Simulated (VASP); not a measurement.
# MoWSe4 (Pmmn) in VASP: single point with r2SCAN

Aim: the single point of MoWSe4 with r2SCAN.

All numbers are computed with VASP 6.6.1; they aren't measurements. Logs are shortened: lines on timing, memory, paths and dates and some standing lists are left out, and cuts for length are marked.

## 1. The cell of the first run

Symmetry: Pmmn, No. 59, orthorhombic system. The conventional cell has a = 3.303 Å, b = 13.117 Å, c = 5.723 Å, α = 90.00°, β = 90.00°, γ = 90.00°. W (site symmetry mm2) has 6 Se at 2.52 to 2.53 Å and 4 Mo at 3.29 to 3.32 Å and 2 W at 3.30 Å within 3.4 Å. Within 3.4 Å of Se (site symmetry m) lie 2 W at 2.53 Å and 1 Mo at 2.53 Å and 7 Se at 3.30 to 3.32 Å. Within 3.4 Å of Se (site symmetry m) lie 1 W at 2.52 Å and 2 Mo at 2.53 Å and 7 Se at 3.30 to 3.32 Å. Within 3.4 Å of Mo (site symmetry mm2) lie 6 Se at 2.53 Å and 4 W at 3.29 to 3.32 Å and 2 Mo at 3.30 Å.

## 2. Single point, r2SCAN

Contents of POSCAR:

```
MoWSe4
1.0
    3.3030572756      0.0000000000      0.0000000000
    0.0000000000     13.1170340932      0.0000000000
    0.0000000000      0.0000000000      5.7227390090
W Se Mo
2 8 2
Direct
    0.5000000000      0.5000000000      0.5845136123
    0.0000000000      0.0000000000      0.4154863877
    0.0000000000      0.6264605112      0.4167528117
    0.5000000000      0.1264605112      0.5832471883
    0.0000000000      0.3735394888      0.4167528117
    0.5000000000      0.8735394888      0.5832471883
    0.5000000000      0.6267369159      0.9164492587
    0.0000000000      0.1267369159      0.0835507413
    0.5000000000      0.3732630841      0.9164492587
    0.0000000000      0.8732630841      0.0835507413
    0.0000000000      0.5000000000      0.0821962115
    0.5000000000      0.0000000000      0.9178037885
```

Contents of INCAR.step1:

```
SYSTEM = MoWSe4
ALGO = Normal ; EDIFF = 1E-5
ENCUT = 550 ; GGA = PE
GGA_COMPAT = .FALSE. ; ISMEAR = 0
LASPH = .TRUE. ; LCHARG = .FALSE.
LREAL = .FALSE. ; LWAVE = .TRUE.
NBANDS = 64 ; NELM = 120
PREC = Accurate ; SIGMA = 0.01
```

Contents of INCAR.step2:

```
SYSTEM = MoWSe4
ALGO = Normal ; EDIFF = 1E-6
ENCUT = 550 ; GGA_COMPAT = .FALSE.
ISIF = 2 ; ISMEAR = 0
ISTART = 1 ; LASPH = .TRUE.
LCHARG = .FALSE. ; LMIXTAU = .TRUE.
LREAL = .FALSE. ; LWAVE = .FALSE.
METAGGA = R2SCAN ; NBANDS = 64
NELM = 120 ; PREC = Accurate
SIGMA = 0.01
```

Contents of KPOINTS:

```
k-points
0
G
  8 2 4
  0 0 0
```

Potentials or basis: VASP PAW PBE potentials, release 64 (W_sv, Se, Mo_sv).

Started as:

```
$ cat potpaw_PBE.64/W_sv/POTCAR potpaw_PBE.64/Se/POTCAR potpaw_PBE.64/Mo_sv/POTCAR > POTCAR
$ cp INCAR.step1 INCAR
$ mpirun -np 1 vasp_std > vasp.out
$ cp INCAR.step2 INCAR
$ mpirun -np 1 vasp_std > vasp.out
```

OUTCAR:

```text
SYSTEM = MoWSe4
   EDIFF = 1E-6
   ENCUT = 550
   ISIF = 2
   ISMEAR = 0
   ISTART = 1
   LASPH = .TRUE.
   LREAL = .FALSE.
   METAGGA = R2SCAN
   NELM = 120
   PREC = Accurate

 ion  position               nearest neighbor table
   1  0.500  0.500  0.585-   7 2.52   9 2.52   3 2.53   5 2.53   3 2.53   5 2.53  11 3.29  11 3.29
                            11 3.32  11 3.32
   2  0.000  0.000  0.415-   8 2.52  10 2.52   4 2.53   6 2.53   4 2.53   6 2.53  12 3.29  12 3.29
                            12 3.32  12 3.32
   3  0.000  0.626  0.417-   1 2.53   1 2.53  11 2.53
   4  0.500  0.126  0.583-   2 2.53   2 2.53  12 2.53
   5  0.000  0.374  0.417-   1 2.53   1 2.53  11 2.53
   6  0.500  0.874  0.583-   2 2.53   2 2.53  12 2.53
   7  0.500  0.627  0.916-   1 2.52  11 2.53  11 2.53
   8  0.000  0.127  0.084-   2 2.52  12 2.53  12 2.53
   9  0.500  0.373  0.916-   1 2.52  11 2.53  11 2.53
  10  0.000  0.873  0.084-   2 2.52  12 2.53  12 2.53
  11  0.000  0.500  0.082-   7 2.53   9 2.53   7 2.53   9 2.53   3 2.53   5 2.53   1 3.29   1 3.29
                             1 3.32   1 3.32
  12  0.500  0.000  0.918-   8 2.53  10 2.53   8 2.53  10 2.53   4 2.53   6 2.53   2 3.29   2 3.29
                             2 3.32   2 3.32

  LATTYP: Found a simple orthorhombic cell.
 ALAT       =     3.3030572756
 B/A-ratio  =     1.7325582124
 C/A-ratio  =     3.9711797280

  Lattice vectors:

 A1 = (  -3.3030572756,   0.0000000000,   0.0000000000)
 A2 = (   0.0000000000,   0.0000000000,   5.7227390090)
 A3 = (   0.0000000000,  13.1170340932,   0.0000000000)

Analysis of symmetry for initial positions (statically):
=====================================================================
 Subroutine PRICEL returns:
 Original cell was already a primitive cell.

 Routine SETGRP: Setting up the symmetry group for a
 simple orthorhombic supercell.

 Subroutine GETGRP returns: Found  8 space group operations
 (whereof  4 operations were pure point group operations)
 out of a pool of  8 trial point group operations.

The static configuration has the point symmetry C_2v.
 The point group associated with its full space group is D_2h.

Analysis of symmetry for dynamics (positions and initial velocities):
=====================================================================
 Subroutine PRICEL returns:
 Original cell was already a primitive cell.

 Routine SETGRP: Setting up the symmetry group for a
 simple orthorhombic supercell.

 Subroutine GETGRP returns: Found  8 space group operations
 (whereof  4 operations were pure point group operations)
 out of a pool of  8 trial point group operations.

The dynamic configuration has the point symmetry C_2v.
 The point group associated with its full space group is D_2h.

 Subroutine INISYM returns: Found  8 space group operations
 (whereof  4 operations are pure point group operations),
 and found     1 'primitive' translations

----------------------------------------------------------------------------------------

                                     Primitive cell

  volume of cell :     247.9452

  direct lattice vectors                    reciprocal lattice vectors
     3.303057276  0.000000000  0.000000000     0.302749821  0.000000000  0.000000000
     0.000000000 13.117034093  0.000000000     0.000000000  0.076236746  0.000000000
     0.000000000  0.000000000  5.722739009     0.000000000  0.000000000  0.174741500

  length of vectors
     3.303057276 13.117034093  5.722739009     0.302749821  0.076236746  0.174741500

  position of ions in fractional coordinates (direct lattice)
     0.500000000  0.500000000  0.584513612
     0.000000000  0.000000000  0.415486388
     0.000000000  0.626460511  0.416752812
     0.500000000  0.126460511  0.583247188
     0.000000000  0.373539489  0.416752812
     0.500000000  0.873539489  0.583247188
     0.500000000  0.626736916  0.916449259
     0.000000000  0.126736916  0.083550741
     0.500000000  0.373263084  0.916449259
     0.000000000  0.873263084  0.083550741
     0.000000000  0.500000000  0.082196211
     0.500000000  0.000000000  0.917803789

  ion indices of the primitive-cell ions
   primitive index   ion index
                 1           1
                 2           2
                 3           3
                 4           4
                 5           5
                 6           6
                 7           7
                 8           8
                 9           9
                10          10
                11          11
                12          12

----------------------------------------------------------------------------------------

 KPOINTS: k-points

Automatic generation of k-mesh.
 Grid dimensions read from file:
 generate k-points for:    8    2    4

 Generating k-lattice:

  Cartesian coordinates                     Fractional coordinates (reciprocal lattice)
     0.037843728  0.000000000  0.000000000     0.125000000  0.000000000  0.000000000
     0.000000000  0.038118373  0.000000000     0.000000000  0.500000000  0.000000000
     0.000000000  0.000000000  0.043685375     0.000000000  0.000000000  0.250000000

  Length of vectors
     0.037843728  0.038118373  0.043685375

  Shift w.r.t. Gamma in fractional coordinates (k-lattice)
     0.000000000  0.000000000  0.000000000

 Subroutine IBZKPT returns following result:
 ===========================================

 Found     30 irreducible k-points:

 Following reciprocal coordinates:
            Coordinates               Weight
  0.000000  0.000000  0.000000      1.000000
  0.125000  0.000000  0.000000      2.000000
  0.250000  0.000000  0.000000      2.000000
  0.375000  0.000000  0.000000      2.000000
  0.500000  0.000000  0.000000      1.000000
  0.000000  0.500000  0.000000      1.000000
[... 16 lines left out ...]
  0.250000  0.000000  0.500000      2.000000
  0.375000  0.000000  0.500000      2.000000
 [... further k-points ...]
   k-points           NKPTS =     30   k-points in BZ     NKDIM =     30   number of bands    NBANDS=     64
   number of dos      NEDOS =    301   number of ions     NIONS =     12
   total plane-waves  NPLWV = 134400
   dimension x,y,z NGX =    28 NGY =  100 NGZ =   48
   dimension x,y,z NGXF=    56 NGYF=  200 NGZF=   96
   ions per type =               2   8   2
   NGX,Y,Z   is equivalent  to a cutoff of  14.09, 12.67, 13.94 a.u.
   NGXF,Y,Z  is equivalent  to a cutoff of  28.19, 25.35, 27.89 a.u.
 SYSTEM =  MoWSe4
   PREC   = accura    normal or accurate (medium, high low for compatibility)
   ISTART =      1    job   : 0-new  1-cont  2-samecut
   ICHARG =      0    charge: 1-file 2-atom 10-const
   ISPIN  =      1    spin polarized calculation?
   LNONCOLLINEAR =      F non collinear calculations
   LSORBIT =      F    spin-orbit coupling
   LASPH  =      T    aspherical Exc in radial PAW
   ENCUT  =  550.0 eV  40.42 Ry    6.36 a.u.   6.32 25.08 10.94*2*pi/ulx,y,z
   NELM   =    120;   NELMIN=  2; NELMDL=  0     # of ELM steps
   EDIFF  = 0.1E-05   stopping-criterion for ELM
   LREAL  =      F    real-space projection
   EDIFFG = 0.1E-04   stopping-criterion for IOM
   NSW    =      0    number of steps for IOM
   IBRION =     -1    ionic relax: 0-MD 1-quasi-New 2-CG
   NFREE  =      0    steps in history (QN), initial steepest desc. (CG)
   ISIF   =      2    stress and relaxation
   ISYM   =      2    0-nonsym 1-usesym 2-fastsym
   POTIM  = 0.5000    time-step for ionic-motion
   TEBEG  =    0.0;   TEEND  =   0.0 temperature during run
   PSTRESS=    0.0 pullay stress
   NELECT =     104.0000    total number of electrons
   NUPDOWN=      -1.0000    fix difference up-down
   EMIN   =  10.00;   EMAX   =-10.00  energy-range for DOS
   EFERMI =   0.00;   METHOD = LEGACY
   ISMEAR =     0;   SIGMA  =   0.01  broadening in eV -4-tet -1-fermi 0-gaus
   EFERMI_NEDOS =   21; number of points for ismear=-14 and -15
   IALGO  =     38    algorithm
   IMIX   =      4    mixing-type and parameters
     AMIX     =   0.40;   BMIX     =  1.00
     AMIX_MAG =   1.60;   BMIX_MAG =  1.00
  volume/ion in A,a.u.               =      20.66       139.43
  Fermi-wavevector in a.u.,A,eV,Ry     =   1.225464  2.315792 20.432727  1.501763
  Thomas-Fermi vector in A             =   2.360501
   LORBIT       =      0    0 simple, 1 ext, 2 COOP (PROOUT), +10 PAW based schemes
   METAGGA = R2SCAN    functional components
   LHFCALC =     F    Hartree Fock is set to
   AEXX    =    0.0000 exact exchange contribution
   IVDW    =     0    specifies the selected vdW correction
   LEPSILON=     F    determine dielectric tensor
   LRPA    =     F    only Hartree local field effects (RPA)
 non-spin polarized calculation
 Gauss-broadening in eV      SIGMA  =   0.01
  energy-cutoff  :      550.00
  volume of cell :      247.95
 maximum number of plane-waves:      7296
 NGX is ok and might be reduce to    28
   NGX = 13   NGY = 51   NGZ = 21

 number of electron     103.9999997 magnetization

 Free energy of the ion-electron system (eV)
  ---------------------------------------------------
  ext. energy  EPLUGINS =         0.00000000
  ---------------------------------------------------
  free energy    TOTEN  =      -277.45755618 eV

  energy without entropy =     -277.45755618  energy(sigma->0) =     -277.45755618

 E-fermi :   6.1116     XC(G=0): -11.2103

 val. band max:        5.9243163562   @ k =   0.0000   0.0000   0.0000
 cond. band min:       7.0040369523   @ k =   0.3750   0.0000   0.0000
 fundamental gap:      1.0797205961
 Fermi energy:         6.1116206041

 k-point     1 :       0.0000    0.0000    0.0000
  band No.  band energies     occupation
      1     -70.3780      2.00000
      2     -70.3780      2.00000
      3     -57.2141      2.00000
      4     -57.2141      2.00000
      5     -33.9844      2.00000
      6     -33.9844      2.00000
[... 56 lines left out ...]
     63       8.9233      0.00000
     64       8.9690      0.00000

 k-point     2 :       0.1250    0.0000    0.0000
  band No.  band energies     occupation
      1     -70.3772      2.00000
      2     -70.3772      2.00000
      3     -57.2122      2.00000
      4     -57.2122      2.00000
      5     -33.9814      2.00000
      6     -33.9814      2.00000
[... 56 lines left out ...]
     63       8.8023      0.00000
     64       8.9056      0.00000

 k-point     3 :       0.2500    0.0000    0.0000
  band No.  band energies     occupation
      1     -70.3752      2.00000
      2     -70.3752      2.00000
      3     -57.2077      2.00000
      4     -57.2077      2.00000
      5     -33.9755      2.00000
      6     -33.9755      2.00000
[... 1396 lines left out ...]
     63       8.9776      0.00000
     64       9.0383      0.00000

 k-point    24 :       0.3750    0.0000    0.5000
  band No.  band energies     occupation
      1     -70.3732      2.00000
      2     -70.3732      2.00000
      3     -57.2031      2.00000
      4     -57.2031      2.00000
      5     -34.0216      2.00000
      6     -34.0216      2.00000
[... 56 lines left out ...]
     63       9.4495      0.00000
     64       9.6160      0.00000

 [... further k-points ...]

------------------------ aborting loop because EDIFF is reached ----------------------------------------

  FORCE on cell =-STRESS in cart. coord.  units (eV):
  Direction    XX          YY          ZZ          XY          YZ          ZX
  --------------------------------------------------------------------------------------
  -------------------------------------------------------------------------------------
  Total        2.4730767      2.3623636      2.4706449      0.0000000      0.0000000      0.0000000
  in kB       15.9805774     15.2651699     15.9648637      0.0000000      0.0000000      0.0000000
  external PRESSURE =      15.7368703 kB  Pullay stress =       0.0000000 kB

 VOLUME and BASIS-vectors are now :
 -----------------------------------------------------------------------------
  energy-cutoff  :      550.00
  volume of cell :      247.95
      direct lattice vectors                 reciprocal lattice vectors
     3.303057276  0.000000000  0.000000000     0.302749821  0.000000000  0.000000000
     0.000000000 13.117034093  0.000000000     0.000000000  0.076236746  0.000000000
     0.000000000  0.000000000  5.722739009     0.000000000  0.000000000  0.174741500

 POSITION                                       TOTAL-FORCE (eV/Angst)
 -----------------------------------------------------------------------------------
      1.65153      6.55852      3.34502         0.000000      0.000000     -0.000962
      0.00000      0.00000      2.37772         0.000000      0.000000      0.000962
      0.00000      8.21730      2.38497         0.000000      0.004071     -0.003796
      1.65153      1.65879      3.33777        -0.000000      0.004071      0.003796
      0.00000      4.89973      2.38497         0.000000     -0.004071     -0.003796
      1.65153     11.45825      3.33777         0.000000     -0.004071      0.003796
      1.65153      8.22093      5.24460         0.000000      0.001640      0.003423
      0.00000      1.66241      0.47814         0.000000      0.001640     -0.003423
      1.65153      4.89610      5.24460        -0.000000     -0.001640      0.003423
      0.00000     11.45462      0.47814         0.000000     -0.001640     -0.003423
      0.00000      6.55852      0.47039         0.000000      0.000000      0.001734
      1.65153      0.00000      5.25235         0.000000      0.000000     -0.001734
 -----------------------------------------------------------------------------------
    total drift:                                0.000000      0.000000      0.000000

  FREE ENERGIE OF THE ION-ELECTRON SYSTEM (eV)
  ---------------------------------------------------
  free  energy   TOTEN  =      -277.4575561800 eV

  energy  without entropy=     -277.4575561800  energy(sigma->0) =     -277.45755618
```

Run time: 78 min. Hardware: 1 thread of Intel Xeon 8259CL, shared host; peak memory 0.67 GiB.

Results:

```yaml
Free_energy: -277.4576 eV
Pressure: 1.6 GPa
Largest_force: 0.006 eV/Å
Band_gap_on_the_k_mesh: 1.08 eV (least direct gap 1.41 eV)
```

Forces in eV/Å, atoms in the order of the input:
```
W    0.000  0.000 -0.001
W    0.000  0.000  0.001
Se   0.000  0.004 -0.004
Se   0.000  0.004  0.004
Se   0.000 -0.004 -0.004
Se   0.000 -0.004  0.004
Se   0.000  0.002  0.003
Se   0.000  0.002 -0.003
Se   0.000 -0.002  0.003
Se   0.000 -0.002 -0.003
Mo   0.000  0.000  0.002
Mo   0.000  0.000 -0.002
```

Levels at points of the mesh, in eV from the valence-band top:
| k point | band 48 | band 49 | band 50 | band 51 | band 52 | band 53 | band 54 | band 55 | band 56 | band 57 |
| --- | --- | --- | --- | --- | --- | --- | --- | --- | --- | --- |
| (0.00, 0.00, 0.00) | -1.20 | -1.20 | -1.12 | -1.02 | 0.00 | 1.86 | 1.91 | 2.21 | 2.45 | 2.62 |
| (0.50, 0.00, 0.00) | -2.09 | -0.92 | -0.92 | -0.79 | -0.79 | 1.43 | 1.43 | 1.94 | 1.94 | 2.21 |
| (0.00, 0.50, 0.00) | -1.30 | -1.25 | -1.25 | -0.22 | -0.22 | 1.88 | 1.88 | 2.35 | 2.35 | 2.65 |
| (0.50, 0.50, 0.00) | -2.24 | -0.89 | -0.89 | -0.82 | -0.82 | 1.62 | 1.62 | 1.75 | 1.75 | 2.14 |
| (0.00, 0.00, 0.50) | -1.46 | -1.31 | -1.28 | -1.21 | -1.15 | 1.39 | 1.46 | 1.90 | 1.90 | 2.25 |
| (0.50, 0.00, 0.50) | -1.31 | -1.24 | -1.24 | -1.12 | -1.12 | 1.72 | 1.72 | 2.00 | 2.00 | 2.19 |
| (0.00, 0.50, 0.50) | -1.91 | -1.22 | -1.22 | -1.17 | -1.17 | 1.65 | 1.65 | 1.91 | 1.91 | 1.92 |
| (0.50, 0.50, 0.50) | -1.34 | -1.23 | -1.23 | -1.15 | -1.15 | 1.73 | 1.73 | 2.00 | 2.00 | 2.25 |

Caveat: the PAW data sets were made with another functional, which shifts forces and pressure a little; spin-orbit coupling is left out, which moves the levels of the heavy elements. A k mesh can miss the band edges.
